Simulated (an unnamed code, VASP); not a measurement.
# Ga3P3H4 (GaP wire along [110], 24 atoms a period, H-terminated): VASP beside the unnamed code

Aim: how closely do two programs agree when they are given the same cell, functional and k mesh? Of the first pair: The structure shown is the start of the unnamed-code relaxation below; VASP solves that cell, so the two are compared at the walk's first step.

Method: plane waves, with VASP 6.6.1 beside it; PBE, in the unnamed code.

### Step 1. The structure

The cell holds 40 atoms: 16 H, 12 Ga and 12 P. Cell: a = 20.935 Å, b = 19.121 Å, c = 3.866 Å, α = 90.0°, β = 90.0°, γ = 90.0°. Vacuum lies along a and b. The structure's axis is c.

### Step 2. The unnamed code: relaxation, PBE

The unnamed code runs on its PAW soft_1 files.

The two programs are compared at the cell with which this relaxation starts, whose forces are those of its first step.

File input.yaml:

```yaml
crystal:
  lattice:
    - [20.935, 0.0, 0.0]
    - [0.0, 19.121, 0.0]
    - [0.0, 0.0, 3.8663514507]
  atoms:
    - { symbol: H, position: [0.154441489, 0.397009114, 0.0] }
    - { symbol: Ga, position: [0.205527088, 0.456871155, 0.0] }
    - { symbol: P, position: [0.402099286, 0.344311417, 0.0] }
    - { symbol: H, position: [0.430211519, 0.169872558, 0.0] }
    - { symbol: Ga, position: [0.46498319, 0.242154705, 0.0] }
    - { symbol: Ga, position: [0.467919276, 0.44386335, 0.0] }
    - { symbol: P, position: [0.662834151, 0.352337072, 0.0] }
    - { symbol: H, position: [0.704971022, 0.293749866, 0.0] }
    - { symbol: Ga, position: [0.725143578, 0.455616723, 0.0] }
    - { symbol: H, position: [0.237158087, 0.647381204, 0.235232827] }
    - { symbol: H, position: [0.780979116, 0.647459819, 0.321701549] }
    - { symbol: P, position: [0.282308183, 0.648016582, 0.5] }
    - { symbol: P, position: [0.270993221, 0.443242942, 0.5] }
    - { symbol: H, position: [0.297413791, 0.270666546, 0.5] }
    - { symbol: H, position: [0.291637302, 0.823800845, 0.5] }
    - { symbol: Ga, position: [0.33527151, 0.341317597, 0.5] }
    - { symbol: Ga, position: [0.340526671, 0.537296912, 0.5] }
    - { symbol: Ga, position: [0.336794166, 0.758923777, 0.5] }
    - { symbol: P, position: [0.531127803, 0.248759887, 0.5] }
    - { symbol: P, position: [0.535048436, 0.65338065, 0.5] }
    - { symbol: P, position: [0.533802437, 0.449226239, 0.5] }
    - { symbol: H, position: [0.558156007, 0.824596831, 0.5] }
    - { symbol: H, position: [0.573853811, 0.190681469, 0.5] }
    - { symbol: Ga, position: [0.596951424, 0.347931105, 0.5] }
    - { symbol: Ga, position: [0.59954219, 0.551172399, 0.5] }
    - { symbol: Ga, position: [0.60060338, 0.756826931, 0.5] }
    - { symbol: P, position: [0.790300589, 0.455778184, 0.5] }
    - { symbol: H, position: [0.837928524, 0.402845301, 0.5] }
    - { symbol: H, position: [0.829254786, 0.516502332, 0.5] }
    - { symbol: H, position: [0.780979116, 0.647459819, 0.678298451] }
    - { symbol: H, position: [0.237158087, 0.647381204, 0.764767173] }
    - { symbol: H, position: [0.184094838, 0.536328956, 0.0] }
    - { symbol: P, position: [0.404809426, 0.547729934, 0.0] }
    - { symbol: P, position: [0.400314663, 0.747257065, 0.0] }
    - { symbol: H, position: [0.439920058, 0.807773865, 0.0] }
    - { symbol: Ga, position: [0.471254759, 0.648371301, 0.0] }
    - { symbol: P, position: [0.664258434, 0.556644424, 0.0] }
    - { symbol: P, position: [0.664317827, 0.745944791, 0.0] }
    - { symbol: H, position: [0.700784216, 0.808945372, 0.0] }
    - { symbol: Ga, position: [0.740824122, 0.652889619, 0.0] }
kpoints:
  mp_grid: { grid: [1, 1, 16] }
  band_path: { path: ["Γ", Z], npoints: 90 }
scf:
  occupations: { method: fermi_dirac, width: 0.05 }
hamiltonian:
  xc: pbe
  pseudopotentials: { kind: paw, paw: { folder: soft_1 } }
relax:
  max_steps: 40
  f_tol: 0.02
output:
  stress: true
```

On the command line:

```sh
$ dft run input.yaml --threads 4 --pin off --max-ram 16384MiB --backend cpu --events-out ev --progress --plain --runs-dir out
```

Numbers of over 12 decimals in the logs are rounded to 6 here.

The program printed:

```text
Warning: output.stress: scf.convergence.dr2_threshold = 1e-7 eV (the SCF's general default) is looser than the 4e-9 eV advised for a printed stress (1e-10 eV for each atom of the cell: 40). What an SCF threshold leaves in a stress goes as its square root, and in the free energy as the threshold itself, and one threshold admits the most on a small cell: [figures from the program's tests cut] Every solve of this run an [...]
Engine: dft, x86_64-unknown-linux-gnu
Pseudopotentials: kind: paw
Pseudopotential: H, paw, valence charge 1, recommended cutoff 420 eV (normal), soft_1/H.paw
Pseudopotential: Ga, paw, valence charge 13, recommended cutoff 420 eV (normal), soft_1/Ga.paw
Pseudopotential: P, paw, valence charge 5, recommended cutoff 420 eV (normal), soft_1/P.paw
Functional definition: PBE
  parameter kappa = 0.804
  parameter beta = 0.066725
  exchange = pbe_x(kappa = kappa, mu = beta*pi^2/3)
  correlation = pbe_c(beta = beta)
Crystal: 40 atoms, lattice volume = 1547.693 Å³
Basis set: ecut = 420 eV, 30315 PW (Γ), exchange–correlation on 288×256×54 points (8 copies of the dense FFT grid, shifted against one another)
Bands: 156, of which v1, the nominal top of the filled ones, is band 116 counted from 1 (115 counted from 0)
Symmetry: 2 space group operations
Space group: Pm (ITA 6), of the structure as read, at distance tolerance 1.2e-4 Å
k-points: 9 of 16
Non-local potential: H, projectors of the file, l = 0: 2, l = 1: 1
Non-local potential: Ga, projectors of the file, l = 0: 2, l = 1: 2, l = 2: 3, l = 3: 1
Non-local potential: P, projectors of the file, l = 0: 2, l = 1: 2, l = 2: 1
PAW form: soft (Blöchl's): semilocal exchange-correlation on the pseudo side does not see the compensation charge
PAW one-centre angular grid: H, 110 points (default); XC on 64 Gauss nodes
PAW one-centre angular grid: Ga, 590 points (default); XC on 64 Gauss nodes
PAW one-centre angular grid: P, 110 points (default); XC on 64 Gauss nodes
Initial density: superposition of atomic densities (neutral atoms: chi_scale 0, normalization atom)
Initial wavefunctions: pseudopotential atomic-orbital guess
Functional: x = pbe(κ = 0.804, μ = 0.219515), c = pbe(β = 0.066725)
SCF iter   1: F=—  HF=-54730.710994 eV  |F-HF|=—  |Δ(HF+E_count)|=         —  Δρ=3.93e-2  dr2=2.44e1  ethr=3.10e-3  ⟨swp⟩=9.3  Hψ=7378  notcnv=0  defer=108
preconditioner: auto → Resta (q_TF=auto, 1.988 Å⁻¹)  ε∞=2.1  [insulator: Δε(μ)=2.484 eV  Ē_g=13.872 eV  σ=0.050 eV  W_gap=1.00  n_scr=202 (ndim 8)  ℏωp=14.4 eV  f_vac=0.533  D(μ)=0.00/eV (n_scr^D=0)  ε∞_Penn≈2.1  vacuum switching on, ρ_ref=1.4e-2 e/Å³]
SCF iter   2: F=—  HF=-54724.368148 eV  |F-HF|=—  |Δ(HF+E_count)|=    6.34e0  Δρ=1.86e-2  dr2=4.56e0  ethr=3.10e-3  ⟨swp⟩=4.0  Hψ=2884  notcnv=0  defer=298
SCF iter   3: F=—  HF=-54723.590186 eV  |F-HF|=—  |Δ(HF+E_count)|=   7.78e-1  Δρ=5.06e-3  dr2=1.14e0  ethr=1.97e-3  ⟨swp⟩=3.3  Hψ=3024  notcnv=0  defer=275
SCF iter   4: F=—  HF=-54723.315654 eV  |F-HF|=—  |Δ(HF+E_count)|=   2.75e-1  Δρ=1.73e-3  dr2=9.70e-2  ethr=4.93e-4  ⟨swp⟩=4.7  Hψ=3323  notcnv=0  defer=264
SCF iter   5: F=—  HF=-54723.317002 eV  |F-HF|=—  |Δ(HF+E_count)|=   1.35e-3  Δρ=8.06e-4  dr2=1.76e-2  ethr=4.18e-5  ⟨swp⟩=3.4  Hψ=1921  notcnv=0  defer=263
SCF iter   6: F=—  HF=-54723.316779 eV  |F-HF|=—  |Δ(HF+E_count)|=   2.23e-4  Δρ=3.03e-4  dr2=1.27e-3  ethr=7.57e-6  ⟨swp⟩=2.3  Hψ=2053  notcnv=0  defer=263
SCF iter   7: F=—  HF=-54723.317773 eV  |F-HF|=—  |Δ(HF+E_count)|=   9.94e-4  Δρ=1.10e-4  dr2=4.45e-4  ethr=5.47e-7  ⟨swp⟩=2.0  Hψ=2414  notcnv=0  defer=263
SCF iter   8: F=—  HF=-54723.317874 eV  |F-HF|=—  |Δ(HF+E_count)|=   1.01e-4  Δρ=3.88e-5  dr2=5.31e-5  ethr=1.92e-7  ⟨swp⟩=2.0  Hψ=1985  notcnv=0  defer=263
SCF iter   9: F=-54723.317898 eV  HF=-54723.317895 eV  |F-HF|=2.73e-6  |Δ(HF+E_count)|=   2.17e-5  Δρ=1.65e-5  dr2=4.88e-6  ethr=4.31e-9  ⟨swp⟩=5.2  Hψ=4757  notcnv=0
SCF 1 converged in 9 iterations: F = -54723.317898 eV  dr2 = 4.88e-6
[...]
k-point 1: bands = [... 112 lower, -1.5199, -1.3036, -0.9036, 0.0406, 0.8130, 0.9760, 1.3163, 1.4673, ... 36 higher]
  k-point 2: bands = [... 112 lower, -1.5909, -1.3836, -1.2284, -0.4527, 1.2576, 1.4007, 1.6206, 1.7682, ... 36 higher]
  k-point 8: bands = [... 112 lower, -2.3417, -2.2956, -2.1497, -2.0677, 1.0375, 1.1207, 1.1646, 1.2358, ... 36 higher]
--- Relaxed structure (4 steps of the walk, 4 accepted, 0 SCFs on fresh bases) ---
  F+E_penalty+E_count = -54723.39982236 eV   max|allowed force component| = 7.052e-3 eV/Å
  atoms:
    - { symbol: H, position: [0.150057, 0.397914, 0] }
    - { symbol: Ga, position: [0.201513, 0.457344, 0] }
    - { symbol: P, position: [0.401473, 0.344053, 0] }
    - { symbol: H, position: [0.428759, 0.169833, 0] }
    - { symbol: Ga, position: [0.464045, 0.241768, 0] }
    - { symbol: Ga, position: [0.467079, 0.443593, 0] }
    - { symbol: P, position: [0.665585, 0.352502, 0] }
    - { symbol: H, position: [0.707172, 0.293474, 0] }
    - { symbol: Ga, position: [0.727719, 0.455736, 0] }
    - { symbol: H, position: [0.234537, 0.647219, 0.229040] }
    - { symbol: H, position: [0.784614, 0.647413, 0.323864] }
    - { symbol: P, position: [0.279988, 0.647906, 0.500000] }
    - { symbol: P, position: [0.268887, 0.443148, 0.500000] }
    - { symbol: H, position: [0.294277, 0.270786, 0.500000] }
    - { symbol: H, position: [0.288836, 0.823446, 0.500000] }
    - { symbol: Ga, position: [0.332756, 0.340984, 0.500000] }
    - { symbol: Ga, position: [0.338164, 0.537194, 0.500000] }
    - { symbol: Ga, position: [0.334278, 0.758882, 0.500000] }
    - { symbol: P, position: [0.532109, 0.248692, 0.500000] }
    - { symbol: P, position: [0.536226, 0.653375, 0.500000] }
    - { symbol: P, position: [0.534838, 0.449040, 0.500000] }
    - { symbol: H, position: [0.557999, 0.824452, 0.500000] }
    - { symbol: H, position: [0.574274, 0.190156, 0.500000] }
    - { symbol: Ga, position: [0.597812, 0.347802, 0.500000] }
    - { symbol: Ga, position: [0.600318, 0.551004, 0.500000] }
    - { symbol: Ga, position: [0.601073, 0.757249, 0.500000] }
    - { symbol: P, position: [0.794739, 0.456090, 0.500000] }
    - { symbol: H, position: [0.842176, 0.402993, 0.500000] }
    - { symbol: H, position: [0.833295, 0.517080, 0.500000] }
    - { symbol: H, position: [0.784614, 0.647413, 0.676136] }
    - { symbol: H, position: [0.234537, 0.647219, 0.770960] }
    - { symbol: H, position: [0.179945, 0.536776, 0] }
    - { symbol: P, position: [0.404362, 0.547570, 0] }
    - { symbol: P, position: [0.399682, 0.746983, 0] }
    - { symbol: H, position: [0.438867, 0.807801, 0] }
    - { symbol: Ga, position: [0.470548, 0.648176, 0] }
    - { symbol: P, position: [0.666945, 0.556716, 0] }
    - { symbol: P, position: [0.666710, 0.746136, 0] }
    - { symbol: H, position: [0.702874, 0.809314, 0] }
    - { symbol: Ga, position: [0.742819, 0.653087, 0] }
```

Run time: 8.6 min. Hardware: 4 threads of Intel Xeon Platinum 8223CL at 3.00GHz (Skylake/Cascade Lake), shared host; peak memory 13 GiB.

### Step 3. VASP: single point, PBE, start cell, pair 1

The same cell, functional, mesh and smearing now go to VASP, with its own data sets.

Lines of VASP's logs that name or quote its potential files are left out.

File INCAR:

```
SYSTEM = Ga3P3H4
PREC = Accurate
ENCUT = 400
EDIFF = 1E-06
NELM = 120
ISMEAR = -1
SIGMA = 0.05
LREAL = Auto
ALGO = Normal
GGA = PE
NBANDS = 144
LORBIT = 11
LWAVE = .FALSE.
LCHARG = .FALSE.
ISIF = 2
LASPH = .TRUE.
GGA_COMPAT = .FALSE.
EFERMI = MIDGAP
KPAR = 4
```

File POSCAR:

```
Ga3P3H4
1.0
   20.9350000000      0.0000000000      0.0000000000
    0.0000000000     19.1210000000      0.0000000000
    0.0000000000      0.0000000000      3.8663514507
H Ga P
16 12 12
Direct
    0.1544415094      0.3970090999      0.0000000000
    0.4302115118      0.1698725485      0.0000000000
    0.7049710055      0.2937498562      0.0000000000
    0.2371581084      0.6473812039      0.2352328124
    0.7809791259      0.6474598086      0.3217015424
    0.2974138046      0.2706665446      0.5000000000
    0.2916373059      0.8238008472      0.5000000000
    0.5581560067      0.8245968307      0.5000000000
    0.5738538333      0.1906814497      0.5000000000
    0.8379285407      0.4028453010      0.5000000000
    0.8292547886      0.5165023273      0.5000000000
    0.7809791259      0.6474598086      0.6782984576
    0.2371581084      0.6473812039      0.7647671876
    0.1840948173      0.5363289577      0.0000000000
    0.4399200382      0.8077738612      0.0000000000
    0.7007842369      0.8089453480      0.0000000000
    0.2055271077      0.4568711364      0.0000000000
    0.4649831861      0.2421546990      0.0000000000
    0.4679192739      0.4438633440      0.0000000000
    0.7251435873      0.4556167041      0.0000000000
    0.3352715070      0.3413176089      0.5000000000
    0.3405266778      0.5372968987      0.5000000000
    0.3367941724      0.7589238011      0.5000000000
    0.5969514211      0.3479311228      0.5000000000
    0.5995422021      0.5511723759      0.5000000000
    0.6006033914      0.7568269442      0.5000000000
    0.4712547409      0.6483713195      0.0000000000
    0.7408241223      0.6528895978      0.0000000000
    0.4020993074      0.3443114377      0.0000000000
    0.6628341533      0.3523370640      0.0000000000
    0.2823081920      0.6480165786      0.5000000000
    0.2709932171      0.4432429266      0.5000000000
    0.5311278242      0.2487598975      0.5000000000
    0.5350484356      0.6533806286      0.5000000000
    0.5338024361      0.4492262434      0.5000000000
    0.7903005971      0.4557782020      0.5000000000
    0.4048094101      0.5477299304      0.0000000000
    0.4003146406      0.7472570472      0.0000000000
    0.6642584189      0.5566444224      0.0000000000
    0.6643178409      0.7459447728      0.0000000000
```

File KPOINTS:

```
Automatic mesh
0
Gamma
1 1 16
0 0 0
```

Potentials, in the order of the species: H, Ga_d and P (PBE family, release 64).

On the command line:

```sh
$ mpirun -np 4 vasp_std
```

The program printed:

```text
[banner, memory and clock lines left out]
running    4 mpi-ranks, on    1 nodes
[...]
LDA part: xc-table for (Slater+PW92), standard interpolation
 POSCAR, INCAR and KPOINTS ok, starting setup
[...]
entering main loop
       N       E                     dE             d eps       ncg     rms          rms(c)
DAV:   1     0.168964163210E+04    0.16896E+04   -0.86549E+04  2896   0.133E+03
DAV:   2     0.842318515268E+02   -0.16054E+04   -0.15358E+04  3376   0.344E+02
DAV:   3    -0.147533678349E+03   -0.23177E+03   -0.22944E+03  3128   0.141E+02
DAV:   4    -0.165787859037E+03   -0.18254E+02   -0.18175E+02  3456   0.396E+01
[...]
DAV:  26    -0.158291587704E+03   -0.90379E-05   -0.41225E-07  2072   0.153E-03    0.702E-04
DAV:  27    -0.158291592509E+03   -0.48050E-05   -0.37189E-07  1960   0.128E-03    0.540E-04
DAV:  28    -0.158291593255E+03   -0.74556E-06   -0.12928E-07  2112   0.106E-03
   1 F= -.15829159E+03 E0= -.15829081E+03  d E =-.157073E-02
```

Hardware: 4 MPI ranks of AMD EPYC 7R43 (Zen 3), shared host.

OUTCAR, selected parts (step 3):

```text
  Total        3.2628019     -1.6663546     16.3566710     -0.0925019      0.0000000      0.0000000
  in kB        3.3776636     -1.7250160     16.9324813     -0.0957583      0.0000000      0.0000000
  external PRESSURE =       6.1950430 kB  Pullay stress =       0.0000000 kB

 POSITION                                       TOTAL-FORCE (eV/Angst)
 -----------------------------------------------------------------------------------
      3.23323      7.59121      0.00000        -0.017029      0.028942      0.000000
      9.00648      3.24813      0.00000        -0.013046      0.023408      0.000000
     14.75857      5.61679      0.00000        -0.018107      0.008591      0.000000
      4.96490     12.37858      0.90949        -0.264204      0.000248     -0.398706
     16.34980     12.38008      1.24381         0.204520     -0.029527      0.268513
      6.22636      5.17541      1.93318        -0.013563      0.019984      0.000000
      6.10543     15.75190      1.93318        -0.003114     -0.023753      0.000000
     11.68500     15.76712      1.93318        -0.005557     -0.027763      0.000000
     12.01363      3.64602      1.93318        -0.018979      0.008464      0.000000
     17.54203      7.70281      1.93318        -0.021707     -0.001878      0.000000
     17.36045      9.87604      1.93318        -0.022354     -0.000972      0.000000
     16.34980     12.38008      2.62254         0.204520     -0.029527     -0.268513
      4.96490     12.37858      2.95686        -0.264204      0.000248      0.398706
      3.85403     10.25515      0.00000        -0.032514     -0.001220      0.000000
[...]
-----------------------------------------------------------------------------------
    total drift:                                0.003307      0.004738      0.000023

  FREE ENERGIE OF THE ION-ELECTRON SYSTEM (eV)
  ---------------------------------------------------
  free  energy   TOTEN  =      -158.2915932549 eV

  energy  without entropy=     -158.2900225251  energy(sigma->0) =     -158.29080789

[... 3 further parts left out ...]
[key lines of the parts left out:]
E-fermi :  -0.5412
```

### Step 4. Comparison

Known differences besides the potentials themselves: the cutoff is 420 eV in the unnamed code and 400 eV in VASP (PREC = Accurate, projectors in real space). Total energies have different zeros and are not compared.

Forces on 7 of the 40 atoms, those with the largest forces and the largest differences (eV/Å; atoms numbered as in POSCAR):

```tsv
atom	unnamed code x, y, z	VASP x, y, z
H4	-0.276, -0.001, -0.405	-0.264, 0.000, -0.399
H5	0.220, -0.031, 0.290	0.205, -0.030, 0.269
H12	0.220, -0.031, -0.290	0.205, -0.030, -0.269
H13	-0.276, -0.001, 0.405	-0.264, 0.000, 0.399
Ga28	-0.464, 0.066, 0.000	-0.425, 0.063, 0.000
P31	0.521, 0.011, 0.000	0.497, 0.012, 0.000
P36	0.288, 0.008, 0.000	0.312, 0.006, 0.000
```

The forces differ by 9.4 meV/Å r.m.s., which is 6.3 % of the r.m.s. force of 0.150 eV/Å (both taken over all components).

### Step 5. The unnamed code: relaxation, PBE

This run makes the geometry at which the two programs are then compared.

The structure compared here is the end of the unnamed-code relaxation.

This is the run of step 2 again, met here at its other cell.

(Part 1 of 2 ends here.)

[Lines on the potential files, build, host, timing and source positions are cut from VASP's logs without a mark.]

[Logs are printed without paths, hosts, clocks, repeated set-up lines and the standing remarks that a program may print on its own settings, such as how far it seeks lower states.]

[Hosts, paths, dates, database ids (printed as entryN), source tags and the programs' standing remarks are cut or masked in the printed files.]

[VASP runs that did not converge can be left out without a line of their own.]
